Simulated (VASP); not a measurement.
# NdTe (Pm-3m) in VASP: notebook

The runs below take NdTe through single point, with LDA.

Everything below comes from runs of VASP 6.6.1. Logs are shortened: lines on timing, memory, paths and dates and some standing lists are left out, and cuts for length are marked.

### 1 The crystal as given

Symmetry: Pm-3m, No. 221, cubic system. Conventional cell: a = 3.778 Å, b = 3.778 Å, c = 3.778 Å, α = 90.00°, β = 90.00°, γ = 90.00°. Nd (site symmetry m-3m) has 8 Te at 3.27 Å as nearest neighbours. Te (site symmetry m-3m) is surrounded by 8 Nd at 3.27 Å.

The cell comes from a database or a generator and needn't be the stable form of this composition.

### 2 Single point, LDA, collinear spin, antiferromagnetic start

INCAR reads:

```
SYSTEM = NdTe
  ALGO = Normal
  EDIFF = 1E-6
  ENCUT = 520
  GGA = CA
  ISIF = 2
  ISMEAR = 0
  ISPIN = 2
  LASPH = .TRUE.
  LCHARG = .TRUE.
  LELF = .TRUE.
  LMAXMIX = 6
  LORBIT = 11
  LREAL = .FALSE.
  LVHAR = .TRUE.
  LWAVE = .FALSE.
  MAGMOM = 3 -3 0 0
  NBANDS = 32
  NELM = 120
  PREC = Accurate
  SIGMA = 0.05
```

KPOINTS reads:

```
k-points
0
G
  5 5 5
  0 0 0
```

POSCAR reads:

```
NdTe
1.0
    0.0000000000      3.7784939200      3.7784939200
    3.7784939200      0.0000000000      3.7784939200
    3.7784939200      3.7784939200      0.0000000000
Nd Te
2 2
Direct
    0.0000000000      0.0000000000      0.0000000000
    0.5000000000      0.5000000000      0.5000000000
    0.2500000000      0.2500000000      0.2500000000
    0.7500000000      0.7500000000      0.7500000000
```

Potentials or basis: VASP PAW PBE potentials, release 64 (Nd, Te).

Launch:

```console
cat potpaw_PBE.64/Nd/POTCAR potpaw_PBE.64/Te/POTCAR > POTCAR
mpirun -np 1 vasp_std > vasp.out
```

OUTCAR:

```text
SYSTEM = NdTe
   EDIFF = 1E-6
   ENCUT = 520
   GGA = CA
   ISIF = 2
   ISMEAR = 0
   ISPIN = 2
   LASPH = .TRUE.
   LORBIT = 11
   LREAL = .FALSE.
   NELM = 120
   PREC = Accurate

 ion  position               nearest neighbor table
   1  0.000  0.000  0.000-   4 3.27   4 3.27   4 3.27   3 3.27   4 3.27   3 3.27   3 3.27   3 3.27

   2  0.500  0.500  0.500-   3 3.27   3 3.27   3 3.27   3 3.27   4 3.27   4 3.27   4 3.27   4 3.27

   3  0.250  0.250  0.250-   1 3.27   1 3.27   1 3.27   1 3.27   2 3.27   2 3.27   2 3.27   2 3.27

   4  0.750  0.750  0.750-   2 3.27   2 3.27   2 3.27   1 3.27   2 3.27   1 3.27   1 3.27   1 3.27

  LATTYP: Found a face centered cubic cell.
 ALAT       =     7.5569878400

  Lattice vectors:

 A1 = (   0.0000000000,   3.7784939200,   3.7784939200)
 A2 = (   3.7784939200,   0.0000000000,   3.7784939200)
 A3 = (   3.7784939200,   3.7784939200,   0.0000000000)

Analysis of symmetry for initial positions (statically):
=====================================================================
 Subroutine PRICEL returns following result:

  LATTYP: Found a simple cubic cell.
 ALAT       =     3.7784939200
[... 12 lines left out ...]
 Subroutine GETGRP returns: Found 48 space group operations
 (whereof 48 operations were pure point group operations)
 out of a pool of 48 trial point group operations.

The static configuration has the point symmetry O_h .

Analysis of symmetry for dynamics (positions and initial velocities):
=====================================================================
 Subroutine PRICEL returns following result:

  LATTYP: Found a simple cubic cell.
 ALAT       =     3.7784939200
[... 12 lines left out ...]
 Subroutine GETGRP returns: Found 48 space group operations
 (whereof 48 operations were pure point group operations)
 out of a pool of 48 trial point group operations.

The dynamic configuration has the point symmetry O_h .

Analysis of structural, dynamic, and magnetic symmetry:
=====================================================================
 Subroutine PRICEL returns following result:

  LATTYP: Found a simple cubic cell.
 ALAT       =     3.7784939200
[... 12 lines left out ...]
 Subroutine GETGRP returns: Found 48 space group operations
 (whereof 48 operations were pure point group operations)
 out of a pool of 48 trial point group operations.

The overall configuration has the point symmetry O_h .

 Subroutine INISYM returns: Found 48 space group operations
 (whereof 48 operations are pure point group operations),
 and found     2 'primitive' translations

----------------------------------------------------------------------------------------

                                     Primitive cell

  volume of cell :      53.9456

  direct lattice vectors                    reciprocal lattice vectors
    -3.778493920  0.000000000  0.000000000    -0.264655712  0.000000000  0.000000000
     0.000000000  0.000000000  3.778493920     0.000000000  0.000000000  0.264655712
     0.000000000  3.778493920  0.000000000     0.000000000  0.264655712  0.000000000

  length of vectors
     3.778493920  3.778493920  3.778493920     0.264655712  0.264655712  0.264655712

  position of ions in fractional coordinates (direct lattice)
     0.000000000  0.000000000  0.000000000
     0.500000000  0.500000000  0.500000000

  ion indices of the primitive-cell ions
   primitive index   ion index
                 1           1
                 2           3

----------------------------------------------------------------------------------------

 KPOINTS: k-points

Automatic generation of k-mesh.
 Grid dimensions read from file:
 generate k-points for:    5    5    5

 Generating k-lattice:

  Cartesian coordinates                     Fractional coordinates (reciprocal lattice)
    -0.026465571  0.026465571  0.026465571     0.200000000  0.000000000  0.000000000
     0.026465571 -0.026465571  0.026465571     0.000000000  0.200000000  0.000000000
     0.026465571  0.026465571 -0.026465571     0.000000000  0.000000000  0.200000000

  Length of vectors
     0.045839714  0.045839714  0.045839714

  Shift w.r.t. Gamma in fractional coordinates (k-lattice)
     0.000000000  0.000000000  0.000000000

 Subroutine IBZKPT returns following result:
 ===========================================

 Found     10 irreducible k-points:

 Following reciprocal coordinates:
            Coordinates               Weight
  0.000000  0.000000  0.000000      1.000000
  0.200000  0.000000  0.000000      8.000000
  0.400000  0.000000  0.000000      8.000000
  0.200000  0.200000  0.000000      6.000000
  0.400000  0.200000  0.000000     24.000000
 -0.400000  0.200000  0.000000     24.000000
 -0.200000  0.200000  0.000000     12.000000
  0.400000  0.400000  0.000000      6.000000
 -0.400000  0.400000  0.000000     12.000000
 -0.400000  0.400000  0.200000     24.000000
   k-points           NKPTS =     10   k-points in BZ     NKDIM =     10   number of bands    NBANDS=     32
   number of dos      NEDOS =    301   number of ions     NIONS =      4
   total plane-waves  NPLWV =  64000
   dimension x,y,z NGX =    40 NGY =   40 NGZ =   40
   dimension x,y,z NGXF=    80 NGYF=   80 NGZF=   80
   ions per type =               2   2
   NGX,Y,Z   is equivalent  to a cutoff of  12.44, 12.44, 12.44 a.u.
   NGXF,Y,Z  is equivalent  to a cutoff of  24.89, 24.89, 24.89 a.u.
 SYSTEM =  NdTe
   PREC   = accura    normal or accurate (medium, high low for compatibility)
   ISTART =      0    job   : 0-new  1-cont  2-samecut
   ICHARG =      2    charge: 1-file 2-atom 10-const
   ISPIN  =      2    spin polarized calculation?
   LNONCOLLINEAR =      F non collinear calculations
   LSORBIT =      F    spin-orbit coupling
   LASPH  =      T    aspherical Exc in radial PAW
   ENCUT  =  520.0 eV  38.22 Ry    6.18 a.u.   9.94  9.94  9.94*2*pi/ulx,y,z
   NELM   =    120;   NELMIN=  2; NELMDL= -5     # of ELM steps
   EDIFF  = 0.1E-05   stopping-criterion for ELM
   LREAL  =      F    real-space projection
   EDIFFG = 0.1E-04   stopping-criterion for IOM
   NSW    =      0    number of steps for IOM
   IBRION =     -1    ionic relax: 0-MD 1-quasi-New 2-CG
   NFREE  =      0    steps in history (QN), initial steepest desc. (CG)
   ISIF   =      2    stress and relaxation
   ISYM   =      2    0-nonsym 1-usesym 2-fastsym
   POTIM  = 0.5000    time-step for ionic-motion
   TEBEG  =    0.0;   TEEND  =   0.0 temperature during run
   PSTRESS=    0.0 pullay stress
   NELECT =      40.0000    total number of electrons
   NUPDOWN=      -1.0000    fix difference up-down
   EMIN   =  10.00;   EMAX   =-10.00  energy-range for DOS
   EFERMI =   0.00;   METHOD = LEGACY
   ISMEAR =     0;   SIGMA  =   0.05  broadening in eV -4-tet -1-fermi 0-gaus
   EFERMI_NEDOS =   21; number of points for ismear=-14 and -15
   IALGO  =     38    algorithm
   IMIX   =      4    mixing-type and parameters
     AMIX     =   0.40;   BMIX     =  1.00
     AMIX_MAG =   1.60;   BMIX_MAG =  1.00
  volume/ion in A,a.u.               =      26.97       182.02
  Fermi-wavevector in a.u.,A,eV,Ry     =   1.176069  2.222448 18.818736  1.383138
  Thomas-Fermi vector in A             =   2.312439
   LORBIT       =     11    0 simple, 1 ext, 2 COOP (PROOUT), +10 PAW based schemes
   GGA     = CA    functional components
   LHFCALC =     F    Hartree Fock is set to
   AEXX    =    0.0000 exact exchange contribution
   IVDW    =     0    specifies the selected vdW correction
   LEPSILON=     F    determine dielectric tensor
   LRPA    =     F    only Hartree local field effects (RPA)
 spin polarized calculation
 Gauss-broadening in eV      SIGMA  =   0.05
  energy-cutoff  :      520.00
  volume of cell :      107.89
 maximum number of plane-waves:      2924
   NGX = 19   NGY = 19   NGZ = 19

 number of electron      39.9999984 magnetization      -0.0000000

 number of electron      39.9999984 magnetization       0.0000000

 Free energy of the ion-electron system (eV)
  ---------------------------------------------------
  ext. energy  EPLUGINS =         0.00000000
  ---------------------------------------------------
  free energy    TOTEN  =       -26.58640855 eV

  energy without entropy =      -26.56700813  energy(sigma->0) =      -26.57670834

 E-fermi :   7.7570     XC(G=0): -10.8226

 val. band max:        7.7486686766   @ k =  -0.2000   0.2000   0.0000
 cond. band min:       7.7614992223   @ k =   0.2000   0.2000   0.0000
 fundamental gap:      0.0128305457
 Fermi energy:         7.7569839618

 spin component 1

 k-point     1 :       0.0000    0.0000    0.0000
  band No.  band energies     occupation
      1     -29.4741      1.00000
      2     -28.0695      1.00000
      3     -10.9396      1.00000
      4     -10.9396      1.00000
      5     -10.9396      1.00000
      6      -9.8301      1.00000
[... 339 lines left out ...]
     31       9.8751      0.00000
     32       9.9310      0.00000
 Fermi energy:         7.7569839618

 spin component 2

 k-point     1 :       0.0000    0.0000    0.0000
  band No.  band energies     occupation
      1     -29.4741      1.00000
      2     -28.0695      1.00000
      3     -10.9396      1.00000
      4     -10.9396      1.00000
      5     -10.9396      1.00000
      6      -9.8301      1.00000
[... 339 lines left out ...]
     31       9.8751      0.00000
     32       9.9310      0.00000

------------------------ aborting loop because EDIFF is reached ----------------------------------------

  FORCE on cell =-STRESS in cart. coord.  units (eV):
  Direction    XX          YY          ZZ          XY          YZ          ZX
  --------------------------------------------------------------------------------------
  -------------------------------------------------------------------------------------
  Total        1.1838110      1.1838110      1.1838110      0.0000000     -0.0000000      0.0000000
  in kB       17.5795107     17.5795107     17.5795107      0.0000000     -0.0000000      0.0000000
  external PRESSURE =      17.5795107 kB  Pullay stress =       0.0000000 kB

 VOLUME and BASIS-vectors are now :
 -----------------------------------------------------------------------------
  energy-cutoff  :      520.00
  volume of cell :      107.89
      direct lattice vectors                 reciprocal lattice vectors
     0.000000000  3.778493920  3.778493920    -0.132327856  0.132327856  0.132327856
     3.778493920  0.000000000  3.778493920     0.132327856 -0.132327856  0.132327856
     3.778493920  3.778493920  0.000000000     0.132327856  0.132327856 -0.132327856

 POSITION                                       TOTAL-FORCE (eV/Angst)
 -----------------------------------------------------------------------------------
      0.00000      0.00000      0.00000         0.000000     -0.000000      0.000000
      3.77849      3.77849      3.77849        -0.000000     -0.000000      0.000000
      1.88925      1.88925      1.88925        -0.000000     -0.000000     -0.000000
      5.66774      5.66774      5.66774         0.000000      0.000000      0.000000
 -----------------------------------------------------------------------------------
    total drift:                               -0.000000      0.000000      0.000000

  FREE ENERGIE OF THE ION-ELECTRON SYSTEM (eV)
  ---------------------------------------------------
  free  energy   TOTEN  =       -26.5864085515 eV

  energy  without entropy=      -26.5670081255  energy(sigma->0) =      -26.57670834

 total charge

# of ion       s       p       d       f       tot
--------------------------------------------------
    1        1.976   5.402   0.499   3.350  11.227
    2        1.976   5.402   0.499   3.350  11.227
    3        1.358   2.119   0.035   0.000   3.511
    4        1.358   2.119   0.035   0.000   3.511
--------------------------------------------------
tot          6.667  15.041   1.069   6.699  29.476

 magnetization (x)

# of ion       s       p       d       f       tot
--------------------------------------------------
    1       -0.006  -0.112   0.013   3.263   3.158
    2        0.006   0.112  -0.013  -3.263  -3.158
    3        0.000   0.000   0.000   0.000   0.000
    4        0.000   0.000   0.000   0.000   0.000
--------------------------------------------------
tot          0.000   0.000   0.000   0.000   0.000
```

Wall time 5.8 min (1 thread of AMD EPYC, shared host); peak memory 0.22 GiB.

Results:

```
Free energy                                           : -26.5864 eV
Pressure                                              : 1.8 GPa
Band gap on the k mesh                                : none (metal or under the smearing width)
Net moment                                            : 0.00 μB per cell
Site moments                                          : Nd +3.16, -3.16; Te +0.00 μB
Valence electrons inside the program's atomic spheres : Nd 11.23; Te 3.51
```

Caveat: the magnetic or orbital state may not be the lowest; the PAW data sets were made with another functional, which shifts forces and pressure a little; spin-orbit coupling is left out, which moves the levels of the heavy elements; without U or exact exchange the f levels are misplaced, which can shift volumes.

(Part 1 of 2 ends here.)
